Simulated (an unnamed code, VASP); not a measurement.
# Cu (Cu wire along [110], 8 atoms a period): VASP beside the unnamed code

Wanted: the spread between two codes on one cell, functional and k mesh. Of the first pair: The structure shown is the start of the unnamed-code relaxation below; VASP solves that cell, so the two are compared at the walk's first step.

Calculated with the unnamed code; plane waves, with VASP 6.6.1 beside it; PBE.

## Step 1: Set-up

The cell holds 8 atoms: 8 Cu. Its edges and angles: a = 10.430 Å, b = 11.934 Å, c = 2.567 Å, α = 90.0°, β = 90.0°, γ = 90.0°. Vacuum lies along a and b. The structure's axis is c.

## Step 2: unnamed code: relaxation, PBE

The unnamed code runs on its PAW soft_1 files.

The two programs are compared at the cell with which this relaxation starts, whose forces are those of its first step.

Contents of input.yaml:

```yaml
crystal:
  lattice:
    - [10.43, 0.0, 0.0]
    - [0.0, 11.934, 0.0]
    - [0.0, 0.0, 2.5667976157]
  atoms:
    - { symbol: Cu, position: [0.325982742, 0.284900285, 0.0] }
    - { symbol: Cu, position: [0.325982742, 0.499983041, 0.0] }
    - { symbol: Cu, position: [0.674017258, 0.284900285, 0.0] }
    - { symbol: Cu, position: [0.674017258, 0.499983041, 0.0] }
    - { symbol: Cu, position: [0.5, 0.392441663, 0.5] }
    - { symbol: Cu, position: [0.5, 0.60752442, 0.5] }
    - { symbol: Cu, position: [0.325982742, 0.715065798, 0.0] }
    - { symbol: Cu, position: [0.674017258, 0.715065798, 0.0] }
kpoints:
  mp_grid: { grid: [1, 1, 32] }
scf:
  occupations: { method: fermi_dirac, width: 0.05 }
hamiltonian:
  xc: pbe
  pseudopotentials: { kind: paw, paw: { folder: soft_1 } }
relax:
  cell: { fix: [a, b, alpha, beta, gamma] }
  max_steps: 45
  f_tol: 0.03
```

Started as:

```sh
dft run input.yaml --threads 4 --pin off --max-ram 16384MiB --backend cpu --events-out ev --progress --plain --runs-dir out
```

Numbers of over 12 decimals in the logs are rounded to 6 here.

What it wrote:

```text
Engine: dft, aarch64-unknown-linux-gnu
Pseudopotentials: kind: paw
Pseudopotential: Cu, paw, valence charge 19, recommended cutoff 420 eV (normal), soft_1/Cu.paw
Functional definition: PBE
  parameter kappa = 0.804
  parameter beta = 0.066725
  exchange = pbe_x(kappa = kappa, mu = beta*pi^2/3)
  correlation = pbe_c(beta = beta)
Crystal: 8 atoms, lattice volume = 319.493 Å³
Basis set: ecut = 420 eV, 6293 PW (Γ), exchange–correlation on 144×160×36 points (8 copies of the dense FFT grid, shifted against one another)
Bands: 92, of which v1, the nominal top of the filled ones, is band 76 counted from 1 (75 counted from 0)
Symmetry: 8 space group operations
Space group: Pmmm (ITA 47), of the structure as read, at distance tolerance 6.8e-5 Å
k-points: 17 of 32
Non-local potential: Cu, projectors of the file, l = 0: 3, l = 1: 2, l = 2: 3, l = 3: 1
PAW form: soft (Blöchl's): semilocal exchange-correlation on the pseudo side does not see the compensation charge
PAW one-centre angular grid: Cu, 590 points (default); XC on 64 Gauss nodes
Initial density: superposition of atomic densities (neutral atoms: chi_scale 0, normalization atom)
Initial wavefunctions: pseudopotential atomic-orbital guess
Functional: x = pbe(κ = 0.804, μ = 0.219515), c = pbe(β = 0.066725)
SCF iter   1: F=—  HF=-52999.669635 eV  |F-HF|=—  |Δ(HF+E_count)|=         —  Δρ=1.10e-1  dr2=2.52e1  ethr=3.10e-3  ⟨swp⟩=6.6  Hψ=5983  notcnv=0  defer=30
preconditioner: auto → LDOS  [metal: Δε(μ)=0.098 eV  Ē_g=6.014 eV  σ=0.050 eV  W_gap=0.42  n_scr=56 (ndim 8)  ℏωp=19.5 eV  f_vac=0.577  D(μ)=3.47/eV (n_scr^D=20)  β→1.0]
SCF iter   2: F=—  HF=-53024.254511 eV  |F-HF|=—  |Δ(HF+E_count)|=    2.46e1  Δρ=2.20e-1  dr2=9.20e1  ethr=3.10e-3  ⟨swp⟩=4.0  Hψ=4616  notcnv=0  defer=111  recentre
SCF iter   3: F=—  HF=-52995.411577 eV  |F-HF|=—  |Δ(HF+E_count)|=    2.88e1  Δρ=2.91e-2  dr2=1.81e0  ethr=3.10e-3  ⟨swp⟩=4.0  Hψ=4167  notcnv=0  defer=153
SCF iter   4: F=—  HF=-52995.080138 eV  |F-HF|=—  |Δ(HF+E_count)|=   3.31e-1  Δρ=8.53e-3  dr2=1.32e-1  ethr=1.19e-3  ⟨swp⟩=2.3  Hψ=2675  notcnv=0  defer=135
SCF iter   5: F=—  HF=-52995.060009 eV  |F-HF|=—  |Δ(HF+E_count)|=   2.01e-2  Δρ=2.49e-3  dr2=1.18e-2  ethr=8.68e-5  ⟨swp⟩=2.0  Hψ=2569  notcnv=0  defer=147
SCF iter   6: F=—  HF=-52995.067197 eV  |F-HF|=—  |Δ(HF+E_count)|=   7.19e-3  Δρ=1.43e-3  dr2=4.36e-3  ethr=7.79e-6  ⟨swp⟩=2.1  Hψ=2291  notcnv=0  defer=147
SCF iter   7: F=—  HF=-52995.067116 eV  |F-HF|=—  |Δ(HF+E_count)|=   8.15e-5  Δρ=2.28e-4  dr2=1.90e-4  ethr=2.87e-6  ⟨swp⟩=2.0  Hψ=2206  notcnv=0  defer=147
SCF iter   8: F=—  HF=-52995.067278 eV  |F-HF|=—  |Δ(HF+E_count)|=   1.62e-4  Δρ=1.92e-4  dr2=1.12e-4  ethr=1.25e-7  ⟨swp⟩=2.0  Hψ=2647  notcnv=0  defer=147
SCF iter   9: F=—  HF=-52995.067288 eV  |F-HF|=—  |Δ(HF+E_count)|=   1.01e-5  Δρ=3.16e-5  dr2=3.76e-6  ethr=7.34e-8  ⟨swp⟩=2.0  Hψ=2121  notcnv=0  defer=147
SCF iter  10: F=—  HF=-52995.067404 eV  |F-HF|=—  |Δ(HF+E_count)|=   1.16e-4  Δρ=2.59e-5  dr2=1.30e-6  ethr=2.47e-9  ⟨swp⟩=2.5  Hψ=2205  notcnv=0  defer=147
SCF iter  11: F=—  HF=-52995.067404 eV  |F-HF|=—  |Δ(HF+E_count)|=   7.58e-7  Δρ=7.28e-6  dr2=1.81e-7  ethr=8.56e-10  ⟨swp⟩=2.2  Hψ=2167  notcnv=0  defer=147
SCF iter  12: F=-52995.067404 eV  HF=-52995.067404 eV  |F-HF|=3.78e-9  |Δ(HF+E_count)|=   1.43e-8  Δρ=2.26e-6  dr2=1.26e-8  ethr=6.58e-11  ⟨swp⟩=4.0  Hψ=4966  notcnv=0
SCF 1 converged in 12 iterations: F = -52995.067404 eV  dr2 = 1.26e-8
  greatest PAW one-centre occupation: 1.000 electrons in one spin orbital (limit 2), on the Cu atom at site 7 (counted from 0), in its partial waves of l = 0
relax step   1: F+E_penalty+E_count = -52995.06740442 eV  Δ(F+E_penalty+E_count) = +0.000e0 eV  max|allowed force component| = 6.602e-1 eV/Å  Δτ_max = 0.0000 Å  P = -2.720 GPa  Ω = 319.493 Å³  fix = [a, b, alpha, beta, gamma]  reactions: a -1.842, b -2.954 GPa  (12 SCF iters, dr2 threshold 1.00e-7 eV, accepted)
[...]
relax step   5: F+E_penalty+E_count = -52995.46545466 eV  Δ(F+E_penalty+E_count) = -4.436e-3 eV  max|allowed force component| = 7.613e-2 eV/Å  Δτ_max = 0.0245 Å  P = +0.032 GPa  Ω = 306.793 Å³  energy of the carried Pulay correction = +3.524e-3 eV  fix = [a, b, alpha, beta, gamma]  reactions: a +0.023, b -0.062 GPa  (8 SCF iters, dr2 threshold 8.00e-7 eV, accepted)
[...]
relax step   6: F+E_penalty+E_count = -52995.46697599 eV  Δ(F+E_penalty+E_count) = -1.521e-3 eV  max|allowed force component| = 5.215e-3 eV/Å  Δτ_max = 0.0153 Å  P = -0.072 GPa  Ω = 306.958 Å³  energy of the carried Pulay correction = +3.478e-3 eV  fix = [a, b, alpha, beta, gamma]  reactions: a -0.102, b -0.111 GPa  (7 SCF iters, dr2 threshold 3.62e-7 eV, accepted)
[...]
relax step   7: F+E_penalty+E_count = -52995.46297698 eV  Δ(F+E_penalty+E_count) = +3.999e-3 eV  max|allowed force component| = 5.195e-3 eV/Å  Δτ_max = 0.0000 Å  P = -0.067 GPa  Ω = 306.958 Å³  fix = [a, b, alpha, beta, gamma]  reactions: a -0.100, b -0.107 GPa  stress off target by 6.47e-3 GPa on what of the cell is left free  SCF on the basis re-selected at this cell (its energy is not comparable with the rows above)  (9 SCF iters)
basis re-selected at this cell: Δ(F+E_penalty+E_count) = +3.999e-3 eV, ΔP = +0.005 GPa vs the last step (what re-selecting the basis moved, of the pressure what is left beyond the Pulay correction that the steps carried, after the strain that the cell walked since its last selection, with what the two solves' SCF thresholds leave and, on support functions, any second-order correction that the steps lacked; it is no m [...]
SCF converged after 9 iterations
Free energy (F): -52995.462977 eV
Harris-Foulkes:  -52995.462977 eV  (|F-HF|=7.28e-11)
Internal energy: -52995.442887 eV  (E = F + TS)
E sigma→0 (E₀):  -52995.452932 eV
Entropy (-TS):   -0.020090 eV (-2.511 meV/atom)
Fermi energy:    2.164077 eV
--- Per-component energies (eV) ---
  E_band       = -5029.947478
  E_kinetic    = 2092.772124
  E_local      = -110731.424124  (includes V_loc(G=0)·N_el)
  E_nonlocal   = 7164.450858
  E_hartree    = 51572.524430
  E_xc         = -540.008361
  E_vxc        = -696.102738  (∫ρ·V_xc dr)
  E_paw        = -14558.968914  (= ΣΔE_a)
  E_vpaw       = -6004.700279  (= ΣTr[D̂ρ^β])
  E_aug_tail   = 0.008129  (compensation charges beyond the density's cutoff)
  E_ewald      = 12005.202971
  E_smearing   = -0.020090  (= −TS)
  E_closure    = 0.000000  (closes the sum)
  Σ components = -52995.462977   (vs F -52995.462977, Δ=0.00e0)
--- Forces (eV/Å), atoms counted from 1 ---
  atom   1  Cu     0.00184829     0.00115747     0.00000000
  atom   2  Cu     0.00519470     0.00000000     0.00000000
  atom   3  Cu    -0.00184829     0.00115747     0.00000000
  atom   4  Cu    -0.00519470     0.00000000     0.00000000
  atom   5  Cu    -0.00000000     0.00077528     0.00000000
  atom   6  Cu     0.00000000    -0.00077528     0.00000000
  atom   7  Cu     0.00184829    -0.00115747     0.00000000
  atom   8  Cu    -0.00184829    -0.00115747     0.00000000
  max |Σ_I F_I| component: 8.67e-19 eV/Å
--- Stress (GPa, compression-positive) ---
       -0.100350       0.000000       0.000000
        0.000000      -0.107142       0.000000
        0.000000       0.000000       0.006473
  P = ⅓ Tr σ = -0.0670 GPa (-0.670 kbar)
--- Relaxed structure (6 steps of the walk, 6 accepted, 1 SCFs on fresh bases) ---
  F+E_penalty+E_count = -52995.46297698 eV   max|allowed force component| = 5.195e-3 eV/Å   (the final SCF, on the basis selected at the relaxed cell)
  cell:  # Å, volume = 306.9576 Å³
    - [10.43, 0.0, 0.0]
    - [0.0, 11.934, 0.0]
    - [0.0, 0.0, 2.466085]
  atoms:
    - { symbol: Cu, position: [0.320287, 0.299828, 0.0] }
    - { symbol: Cu, position: [0.330228, 0.499983, 0.0] }
    - { symbol: Cu, position: [0.679713, 0.299828, 0.0] }
    - { symbol: Cu, position: [0.669772, 0.499983, 0.0] }
    - { symbol: Cu, position: [0.5, 0.385433, 0.5] }
    - { symbol: Cu, position: [0.5, 0.614533, 0.5] }
    - { symbol: Cu, position: [0.320287, 0.700139, 0.0] }
    - { symbol: Cu, position: [0.679713, 0.700139, 0.0] }
```

Run time: 67 s. Hardware: 4 threads of Arm Neoverse V1, shared host; peak memory 1 GiB.

## Step 3: VASP: single point, PBE, start cell, pair 1

The same cell, functional, mesh and smearing now go to VASP, with its own data sets.

Lines of VASP's logs that name or quote its potential files are left out.

Contents of INCAR:

```
SYSTEM = Cu
PREC = Accurate
ENCUT = 520
EDIFF = 1E-06
NELM = 120
ISMEAR = -1
SIGMA = 0.05
LREAL = .FALSE.
ALGO = Normal
GGA = PE
NBANDS = 54
LASPH = .TRUE.
LORBIT = 11
LWAVE = .FALSE.
LCHARG = .FALSE.
ISIF = 2
GGA_COMPAT = .FALSE.
KPAR = 2
```

Contents of POSCAR:

```
Cu
1.0
   10.4300000000      0.0000000000      0.0000000000
    0.0000000000     11.9340000000      0.0000000000
    0.0000000000      0.0000000000      2.5667980000
Cu
8
Direct
    0.3259827421      0.2849002849      0.0000000000
    0.3259827421      0.4999830736      0.0000000000
    0.6740172579      0.2849002849      0.0000000000
    0.6740172579      0.4999830736      0.0000000000
    0.5000000000      0.3924416792      0.5000000000
    0.5000000000      0.6075243841      0.5000000000
    0.3259827421      0.7150657784      0.0000000000
    0.6740172579      0.7150657784      0.0000000000
```

Contents of KPOINTS:

```
Automatic mesh
0
Gamma
1 1 32
0 0 0
```

The projector-augmented-wave data sets are Cu (PBE family, release 64).

Started as:

```sh
mpirun -np 2 vasp_std
```

What it wrote:

```text
[banner, memory and clock lines left out]
running    2 mpi-ranks, on    1 nodes
 distrk:  each k-point on    1 cores,    2 groups
 distr:  one band on    1 cores,    1 groups

 POSCAR found type information on POSCAR Cu
 POSCAR found :  1 types and       8 ions
 LDA part: xc-table for (Slater+PW92), standard interpolation
 POSCAR, INCAR and KPOINTS ok, starting setup
 FFT: planning ... GRIDC
 FFT: planning ... GRID_SOFT
 FFT: planning ... GRID
 WAVECAR not read
 entering main loop
       N       E                     dE             d eps       ncg     rms          rms(c)
DAV:   1     0.730050933704E+03    0.73005E+03   -0.36211E+04  1836   0.186E+03
DAV:   2     0.411958029590E+02   -0.68886E+03   -0.67030E+03  1836   0.390E+02
DAV:   3    -0.249808293980E+02   -0.66177E+02   -0.61336E+02  1980   0.176E+02
DAV:   4    -0.280723956100E+02   -0.30916E+01   -0.30492E+01  2148   0.464E+01
DAV:   5    -0.281552809713E+02   -0.82885E-01   -0.82780E-01  2190   0.583E+00    0.167E+01
DAV:   6    -0.258746249124E+02    0.22807E+01   -0.56393E+01  2136   0.105E+02    0.954E+00
DAV:   7    -0.236010058414E+02    0.22736E+01   -0.11311E+01  2230   0.627E+01    0.250E+00
DAV:   8    -0.236358270871E+02   -0.34821E-01   -0.25237E+00  2100   0.402E+01    0.199E+00
DAV:   9    -0.236243967366E+02    0.11430E-01   -0.63989E-01  2424   0.168E+01    0.171E+00
DAV:  10    -0.236104342862E+02    0.13962E-01   -0.66058E-01  2326   0.102E+01    0.126E+00
DAV:  11    -0.235952898421E+02    0.15144E-01   -0.50491E-02  2168   0.433E+00    0.108E+00
DAV:  12    -0.235804942726E+02    0.14796E-01   -0.26905E-02  2192   0.266E+00    0.612E-01
DAV:  13    -0.235750518126E+02    0.54425E-02   -0.68207E-02  2182   0.314E+00    0.229E-01
DAV:  14    -0.235748986240E+02    0.15319E-03   -0.85670E-03  2020   0.125E+00    0.655E-02
DAV:  15    -0.235750948902E+02   -0.19627E-03   -0.43564E-04  2184   0.488E-01    0.308E-02
DAV:  16    -0.235751595517E+02   -0.64662E-04   -0.11064E-04  2450   0.139E-01    0.285E-02
DAV:  17    -0.235751464926E+02    0.13059E-04   -0.11170E-04  2260   0.149E-01    0.863E-03
DAV:  18    -0.235751611516E+02   -0.14659E-04   -0.34907E-05  2014   0.111E-01    0.874E-03
DAV:  19    -0.235751613691E+02   -0.21743E-06   -0.52462E-06  2048   0.510E-02
   1 F= -.23575161E+02 E0= -.23563271E+02  d E =-.237804E-01
```

(Continued in part 2 of 2.)

[Lines on the potential files, build, host, timing and source positions are cut from VASP's logs without a mark.]

[Logs are printed without paths, hosts, clocks, repeated set-up lines and the standing remarks that a program may print on its own settings, such as how far it seeks lower states.]

[Hosts, paths, dates, database ids (printed as entryN), source tags and the programs' standing remarks are cut or masked in the printed files.]

[VASP runs that did not converge can be left out without a line of their own.]
